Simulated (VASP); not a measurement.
Set up this calculation in VASP 6.6.1, as the native input.

```
Task                   : single point
Functional             : PBE
Potentials or basis    : VASP PAW PBE potentials, release 64 (Cu, O, F)
Cutoff                 : 520 eV
k mesh                 : 12 × 12 × 12
Occupations            : fermi-dirac, width 0.05 eV
Spin                   : no spin polarisation
Further INCAR settings : ALGO = Normal; EDIFF = 1e-07; NBANDS = 19
```

The structure of CuOF lies in POSCAR:

```
CuOF
1.0
    0.0000000000      1.9588113700      5.7264240300
    1.3609829100      0.0000000000      5.7264240300
    1.3609829100      1.9588113700      0.0000000000
Cu O F
1 1 1
Direct
    0.6709570300      0.6709570300      0.3290429700
    0.9973430000      0.9973430000      0.0026570000
    0.3316990100      0.3316990100      0.6683009900
```

The cell was built by a generator and needn't be a form met in nature.

These files were run (other wordings do the same):

INCAR

```
PREC = Accurate
ENCUT = 520
EDIFF = 1E-7
ISMEAR = -1
SIGMA = 0.05
LREAL = F
LASPH = T
NELM = 100
ALGO = Normal
ISIF = 2
LWAVE = F
LCHARG = F
GGA = PE
NBANDS = 19
```

KPOINTS

```
regular mesh
0
Gamma
  12 12 12
```

Potentials or basis: VASP PAW PBE potentials, release 64 (Cu, O, F).

The run is started by

```console
$ cat potpaw_PBE.64/Cu/POTCAR potpaw_PBE.64/O/POTCAR potpaw_PBE.64/F/POTCAR > POTCAR
$ mpirun -np 1 vasp_std > vasp.out
```

Results of the run:

```
Pressure               : -3.9 GPa
Largest force          : 2.312 eV/Å
Band gap on the k mesh : none (metal or under the smearing width)
```

Caveat: the run has no spin polarisation; semilocal functionals often make such compounds metallic where correlation or magnetic order opens a gap, which also shifts bond lengths; forces of over 1 eV/Å show positions far from the minimum, so gaps and moduli don't describe the material at rest.

Wall time 3.2 min on 1 thread of Intel(R) Xeon(R) 6975P-C (Granite Rapids), with other jobs on the host, peak memory 0.33 GiB.
